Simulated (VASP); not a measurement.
# Ba in VASP: relaxation of the atoms with PBE

Aim: the relaxation of the atoms of Ba with PBE.

Program: VASP 6.6.1. These are calculated values, not measurements. Logs are shortened: lines on timing, memory, paths and dates and some standing lists are left out, and cuts for length are marked.

## (1) The cell of the first run

The cell holds a slab with vacuum, 4 atoms: a = 7.106 Å, b = 7.106 Å, c = 24.352 Å, α = 90.00°, β = 90.00°, γ = 120.00°.

## (2) Relaxation of the atoms, PBE

Input file INCAR:

```
PREC = Accurate
ENCUT = 520
EDIFF = 1E-6
ISMEAR = -1
SIGMA = 0.1
LREAL = False
LASPH = True
NELM = 60
ALGO = Normal
ISIF = 2
LWAVE = False
LCHARG = False
LDIPOL = True
IDIPOL = 3
DIPOL = 0.5 0.5 0.500
GGA = PE
IBRION = 2
NSW = 32
EDIFFG = -0.01
KPAR = 2
```

Input file KPOINTS:

```
regular mesh
0
Gamma
  6 6 1
```

Input file POSCAR:

```
Ba
1.0
    7.1064158584      0.0000000000      0.0000000000
   -3.5532079292      6.1543366632      0.0000000000
    0.0000000000      0.0000000000     24.3518000000
Ba
4
Direct
    0.0000000000      0.0000000000      0.4136124001
    0.3333333333      0.6666666667      0.4997039908
    0.6666666667      0.3333333333      0.5002962971
    0.0000000000      0.0000000000      0.5863873116
```

Potentials or basis: VASP PAW PBE potentials, release 64 (Ba_sv).

On the command line:

```bash
cat potpaw_PBE.64/Ba_sv/POTCAR > POTCAR
mpirun -np 2 vasp_std > vasp.out
```

OUTCAR:

```text
PREC = Accurate
   ENCUT = 520
   EDIFF = 1E-6
   ISMEAR = -1
   LREAL = False
   LASPH = True
   NELM = 60
   ISIF = 2
   GGA = PE
   IBRION = 2
   NSW = 32
   EDIFFG = -0.01

 ion  position               nearest neighbor table
   1  0.000  0.000  0.414-   4 4.21   2 4.61   2 4.61   2 4.61   3 4.61   3 4.61   3 4.61
   2  0.333  0.667  0.500-   3 4.10   3 4.10   3 4.10   1 4.61   1 4.61   1 4.61   4 4.61   4 4.61
                             4 4.61
   3  0.667  0.333  0.500-   2 4.10   2 4.10   2 4.10   4 4.61   4 4.61   4 4.61   1 4.61   1 4.61
                             1 4.61
   4  0.000  0.000  0.586-   1 4.21   3 4.61   3 4.61   3 4.61   2 4.61   2 4.61   2 4.61

  LATTYP: Found a hexagonal cell.
 ALAT       =     7.1064158584
 C/A-ratio  =     3.4267344447

  Lattice vectors:

 A1 = (   7.1064158584,   0.0000000000,   0.0000000000)
 A2 = (  -3.5532079292,   6.1543366632,   0.0000000000)
 A3 = (   0.0000000000,   0.0000000000,  24.3518000000)

Analysis of symmetry for initial positions (statically):
=====================================================================
 Subroutine PRICEL returns:
 Original cell was already a primitive cell.

 Routine SETGRP: Setting up the symmetry group for a
 hexagonal supercell.

 Subroutine GETGRP returns: Found 12 space group operations
 (whereof 12 operations were pure point group operations)
 out of a pool of 24 trial point group operations.

The static configuration has the point symmetry D_3d.

Analysis of symmetry for dynamics (positions and initial velocities):
=====================================================================
 Subroutine PRICEL returns:
 Original cell was already a primitive cell.

 Routine SETGRP: Setting up the symmetry group for a
 hexagonal supercell.

 Subroutine GETGRP returns: Found 12 space group operations
 (whereof 12 operations were pure point group operations)
 out of a pool of 24 trial point group operations.

The dynamic configuration has the point symmetry D_3d.

 Subroutine INISYM returns: Found 12 space group operations
 (whereof 12 operations are pure point group operations),
 and found     1 'primitive' translations

----------------------------------------------------------------------------------------

                                     Primitive cell

  volume of cell :    1065.0327

  direct lattice vectors                    reciprocal lattice vectors
     7.106415858  0.000000000  0.000000000     0.140717912  0.081243524  0.000000000
    -3.553207929  6.154336663  0.000000000     0.000000000  0.162487049  0.000000000
     0.000000000  0.000000000 24.351800000     0.000000000  0.000000000  0.041064726

  length of vectors
     7.106415858  7.106415858 24.351800000     0.162487049  0.162487049  0.041064726

  position of ions in fractional coordinates (direct lattice)
     0.000000000  0.000000000  0.413612400
     0.333333333  0.666666667  0.499703991
     0.666666667  0.333333333  0.500296297
     0.000000000  0.000000000  0.586387312

  ion indices of the primitive-cell ions
   primitive index   ion index
                 1           1
                 2           2
                 3           3
                 4           4

----------------------------------------------------------------------------------------

 KPOINTS: regular mesh

Automatic generation of k-mesh.
 Grid dimensions read from file:
 generate k-points for:    6    6    1

 Generating k-lattice:

  Cartesian coordinates                     Fractional coordinates (reciprocal lattice)
     0.023452985  0.013540587  0.000000000     0.166666667  0.000000000  0.000000000
     0.000000000  0.027081175  0.000000000     0.000000000  0.166666667  0.000000000
     0.000000000  0.000000000  0.041064726     0.000000000  0.000000000  1.000000000

  Length of vectors
     0.027081175  0.027081175  0.041064726

  Shift w.r.t. Gamma in fractional coordinates (k-lattice)
     0.000000000  0.000000000  0.000000000

 Subroutine IBZKPT returns following result:
 ===========================================

 Found      7 irreducible k-points:

 Following reciprocal coordinates:
            Coordinates               Weight
  0.000000  0.000000  0.000000      1.000000
  0.166667  0.000000  0.000000      6.000000
  0.333333 -0.000000  0.000000      6.000000
  0.500000  0.000000  0.000000      3.000000
  0.166667  0.166667  0.000000      6.000000
  0.333333  0.166667  0.000000     12.000000
  0.333333  0.333333  0.000000      2.000000
   k-points           NKPTS =      7   k-points in BZ     NKDIM =      7   number of bands    NBANDS=     24
   number of dos      NEDOS =    301   number of ions     NIONS =      4
   total plane-waves  NPLWV = 559872
   dimension x,y,z NGX =    54 NGY =   54 NGZ =  192
   dimension x,y,z NGXF=   108 NGYF=  108 NGZF=  384
   ions per type =               4
   NGX,Y,Z   is equivalent  to a cutoff of  12.63, 12.63, 13.11 a.u.
   NGXF,Y,Z  is equivalent  to a cutoff of  25.27, 25.27, 26.22 a.u.
 SYSTEM =  unknown system
   PREC   = accura    normal or accurate (medium, high low for compatibility)
   ISTART =      0    job   : 0-new  1-cont  2-samecut
   ICHARG =      2    charge: 1-file 2-atom 10-const
   ISPIN  =      1    spin polarized calculation?
   LNONCOLLINEAR =      F non collinear calculations
   LSORBIT =      F    spin-orbit coupling
   LASPH  =      T    aspherical Exc in radial PAW
   ENCUT  =  520.0 eV  38.22 Ry    6.18 a.u.  13.21 13.21 45.28*2*pi/ulx,y,z
   NELM   =     60;   NELMIN=  2; NELMDL= -5     # of ELM steps
   EDIFF  = 0.1E-05   stopping-criterion for ELM
   LREAL  =      F    real-space projection
   EDIFFG = -.1E-01   stopping-criterion for IOM
   NSW    =     32    number of steps for IOM
   IBRION =      2    ionic relax: 0-MD 1-quasi-New 2-CG
   NFREE  =      1    steps in history (QN), initial steepest desc. (CG)
   ISIF   =      2    stress and relaxation
   ISYM   =      2    0-nonsym 1-usesym 2-fastsym
   POTIM  = 0.5000    time-step for ionic-motion
   TEBEG  =    0.0;   TEEND  =   0.0 temperature during run
   PSTRESS=    0.0 pullay stress
   NELECT =      40.0000    total number of electrons
   NUPDOWN=      -1.0000    fix difference up-down
   EMIN   =  10.00;   EMAX   =-10.00  energy-range for DOS
   EFERMI =   0.00;   METHOD = LEGACY
   ISMEAR =    -1;   SIGMA  =   0.10  broadening in eV -4-tet -1-fermi 0-gaus
   EFERMI_NEDOS =   21; number of points for ismear=-14 and -15
   IALGO  =     38    algorithm
   IMIX   =      4    mixing-type and parameters
     AMIX     =   0.40;   BMIX     =  1.00
     AMIX_MAG =   1.60;   BMIX_MAG =  1.00
  volume/ion in A,a.u.               =     266.26      1796.80
  Fermi-wavevector in a.u.,A,eV,Ry     =   0.548244  1.036031  4.089523  0.300571
  Thomas-Fermi vector in A             =   1.578850
   LORBIT       =      0    0 simple, 1 ext, 2 COOP (PROOUT), +10 PAW based schemes
   GGA     = PE    functional components
   LHFCALC =     F    Hartree Fock is set to
   AEXX    =    0.0000 exact exchange contribution
   IVDW    =     0    specifies the selected vdW correction
   LEPSILON=     F    determine dielectric tensor
   LRPA    =     F    only Hartree local field effects (RPA)
 conjugate gradient relaxation of ions
 non-spin polarized calculation
  energy-cutoff  :      520.00
  volume of cell :     1065.03
 maximum number of plane-waves:     28717
 NGX is ok and might be reduce to    54
   NGX = 27   NGY = 27   NGZ = 91

--------------------------------------- Ionic step        1  -------------------------------------------

 number of electron      39.9999997 magnetization

 dipolmoment           0.000000      0.000000     -0.000000 electrons x Angstroem

 Free energy of the ion-electron system (eV)
  ---------------------------------------------------
  ext. energy  EPLUGINS =         0.00000000
  ---------------------------------------------------
  free energy    TOTEN  =        -5.82116159 eV

  energy without entropy =       -5.55981830  energy(sigma->0) =       -5.69048994

------------------------ aborting loop because EDIFF is reached ----------------------------------------

  FORCE on cell =-STRESS in cart. coord.  units (eV):
  Direction    XX          YY          ZZ          XY          YZ          ZX
  --------------------------------------------------------------------------------------
  -------------------------------------------------------------------------------------
  Total       -0.2987063     -0.2987063      0.0515620      0.0000000     -0.0000000      0.0000000
  in kB       -0.4493576     -0.4493576      0.0775671      0.0000000     -0.0000000      0.0000000
  external PRESSURE =      -0.2737160 kB  Pullay stress =       0.0000000 kB

 VOLUME and BASIS-vectors are now :
 -----------------------------------------------------------------------------
  energy-cutoff  :      520.00
  volume of cell :     1065.03
      direct lattice vectors                 reciprocal lattice vectors
     7.106415858  0.000000000  0.000000000     0.140717912  0.081243524  0.000000000
    -3.553207929  6.154336663  0.000000000     0.000000000  0.162487049  0.000000000
     0.000000000  0.000000000 24.351800000     0.000000000  0.000000000  0.041064726
[... 39 lines left out ...]
 POSITION                                       TOTAL-FORCE (eV/Angst)
 -----------------------------------------------------------------------------------
      3.55321      6.15434     10.07157        -0.000000      0.000000     -0.011739
     -0.00000      4.10289     12.16875         0.000000     -0.000000      0.001112
      3.55321      2.05145     12.18306         0.000000      0.000000     -0.001112
      7.10642      0.00000     14.28022        -0.000000      0.000000      0.011739
 -----------------------------------------------------------------------------------
    total drift:                               -0.000000      0.000000     -0.000927

  FREE ENERGIE OF THE ION-ELECTRON SYSTEM (eV)
  ---------------------------------------------------
  free  energy   TOTEN  =        -5.8211788728 eV

  energy  without entropy=       -5.5597960446  energy(sigma->0) =       -5.69048746

--------------------------------------- Ionic step        3  -------------------------------------------

 number of electron      39.9999997 magnetization

 dipolmoment           0.000000      0.000000      0.000000 electrons x Angstroem

 Free energy of the ion-electron system (eV)
  ---------------------------------------------------
  ext. energy  EPLUGINS =         0.00000000
  ---------------------------------------------------
  free energy    TOTEN  =        -5.82121695 eV

  energy without entropy =       -5.55975004  energy(sigma->0) =       -5.69048350

 E-fermi :  -1.3387     XC(G=0):  -2.5228

 val. band max:       -1.3566377586   @ k =   0.1667   0.1667   0.0000
 cond. band min:      -1.3210435460   @ k =   0.1667   0.0000   0.0000
 fundamental gap:      0.0355942126
 Fermi energy:        -1.3387108536

 k-point     1 :       0.0000    0.0000    0.0000
  band No.  band energies     occupation
      1     -30.8987      2.00000
      2     -30.8858      2.00000
      3     -30.4026      2.00000
      4     -30.3468      2.00000
      5     -16.1643      2.00000
      6     -16.0451      2.00000
[... 16 lines left out ...]
     23      -1.1825      0.34657
     24      -0.6264      0.00161
[... 141 lines left out ...]
      4     -30.3750      2.00000
      5     -16.1785      2.00000
      6     -16.0474      2.00000
[... 16 lines left out ...]
     23      -0.8423      0.01387
     24      -0.8423      0.01387

------------------------ aborting loop because EDIFF is reached ----------------------------------------

 vacuum level on the upper side and lower side of the slab       (xc-potential included)        -0.091        -0.091

  FORCE on cell =-STRESS in cart. coord.  units (eV):
  Direction    XX          YY          ZZ          XY          YZ          ZX
  --------------------------------------------------------------------------------------
  -------------------------------------------------------------------------------------
  Total       -0.3055854     -0.3055854      0.0271794      0.0000000      0.0000000     -0.0000000
  in kB       -0.4597060     -0.4597060      0.0408872      0.0000000      0.0000000     -0.0000000
  external PRESSURE =      -0.2928416 kB  Pullay stress =       0.0000000 kB

 VOLUME and BASIS-vectors are now :
 -----------------------------------------------------------------------------
  energy-cutoff  :      520.00
  volume of cell :     1065.03
      direct lattice vectors                 reciprocal lattice vectors
     7.106415858  0.000000000  0.000000000     0.140717912  0.081243524  0.000000000
    -3.553207929  6.154336663  0.000000000     0.000000000  0.162487049  0.000000000
     0.000000000  0.000000000 24.351800000     0.000000000  0.000000000  0.041064726

 POSITION                                       TOTAL-FORCE (eV/Angst)
 -----------------------------------------------------------------------------------
      0.00000      0.00000     10.06966         0.000000      0.000000     -0.008451
     -0.00000      4.10289     12.16891        -0.000000      0.000000      0.001131
      3.55321      2.05145     12.18290         0.000000     -0.000000     -0.001131
     -0.00000      0.00000     14.28213         0.000000     -0.000000      0.008451
 -----------------------------------------------------------------------------------
    total drift:                               -0.000000      0.000000     -0.000926

  FREE ENERGIE OF THE ION-ELECTRON SYSTEM (eV)
  ---------------------------------------------------
  free  energy   TOTEN  =        -5.8212169536 eV

  energy  without entropy=       -5.5597500448  energy(sigma->0) =       -5.69048350

 reached required accuracy - stopping structural energy minimisation

 vacuum level on the upper side and lower side of the slab         0.957         0.957
```

Wall time 6.7 min (2 MPI ranks of Intel Xeon Platinum 8259CL at 2.50GHz (Skylake/Cascade Lake), shared host); peak memory 1.2 GiB.

What came out:

```
Free energy                  : -5.8212 eV
Energy gained by relaxing    : 0.0 meV/atom
Ionic steps                  : 3
Largest force after relaxing : 0.008 eV/Å
```

Forces on the atoms (eV/Å):
```
Ba   0.000  0.000 -0.008
Ba   0.000  0.000  0.001
Ba   0.000  0.000 -0.001
Ba   0.000  0.000  0.008
```

Final structure:
```
Ba
1.0
     7.10642    0.00000    0.00000
    -3.55321    6.15434    0.00000
     0.00000    0.00000   24.35180
Ba
4
Direct
  0.00000 0.00000 0.41351
  0.33333 0.66667 0.49971
  0.66667 0.33333 0.50029
  0.00000 0.00000 0.58649
```

Levels at points of the mesh, in eV from the Fermi level:
```csv
k point,band 16,band 17,band 18,band 19,band 20,band 21,band 22,band 23,band 24
"(0.00, 0.00, 0.00)",-14.01,-2.25,-0.67,-0.03,-0.03,0.04,0.16,0.16,0.71
"(0.50, 0.00, 0.00)",-13.99,-1.05,-1.01,-0.44,-0.40,0.23,0.35,0.48,0.52
```

Caveat: the highest band is partly filled, so the run has too few bands; spin-orbit coupling is left out, which moves the levels of the heavy elements.
